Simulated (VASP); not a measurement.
These are LDA (Ceperley-Alder, Perdew-Zunger), VASP's LDA PAW potentials (set 64) (plane waves; VASP 6.6.1) values and carry that method's errors.

A VASP calculation is set up with these files.

### INCAR
```
LWAVE = .FALSE.
ALGO = Normal
PREC = Accurate
LMAXMIX = 4   # l cut-off of mixed one-centre charges
LREAL = .FALSE.   # projection in real space or not
ISMEAR = 0
EDIFFG = -0.02   # ionic stop
EDIFF = 1E-6   # SCF stop (eV)
LCHARG = .FALSE.
LASPH = .TRUE.   # aspherical one-centre terms
ISIF = 3
SYSTEM = TlCl
PSTRESS = 450
ENCUT = 500   # plane-wave cut-off (eV)
SIGMA = 0.05   # width (eV)
NSW = 40   # most ionic steps
NELM = 100   # most electronic steps
IBRION = 2
```

**KPOINTS**
```
Automatic mesh
0
Gamma
8 8 8
0 0 0
```

POSCAR:
```
TlCl
1.0
  3.2996105508   0.0000000000   0.0000000000
  0.0000000000   3.2996105508   0.0000000000
  0.0000000000   0.0000000000   3.2996105508
Tl Cl
1 1
direct
  0.0000000000   0.0000000000   0.0000000000
  0.5000000000   0.5000000000   0.5000000000
```

POTCAR, in this order: Tl_d Cl (LDA.64 set). Program: vasp_std.

Problem. What will the output report for the number of irreducible k-points (NKPTS), largest plane-wave count, number of space-group operations, FFT grid (NGX, NGY, NGZ)?

Solution. 
The number of irreducible k-points (NKPTS) comes out as 35 and the largest plane-wave count comes out as 932. The number of space-group operations is 48 and the FFT grid (NGX, NGY, NGZ) is 24 × 24 × 24.

The compound is TlCl in the CsCl type structure. This run relaxes it under an external pressure of 45 GPa. Symmetry was kept, so distortions that lower it aren't found.
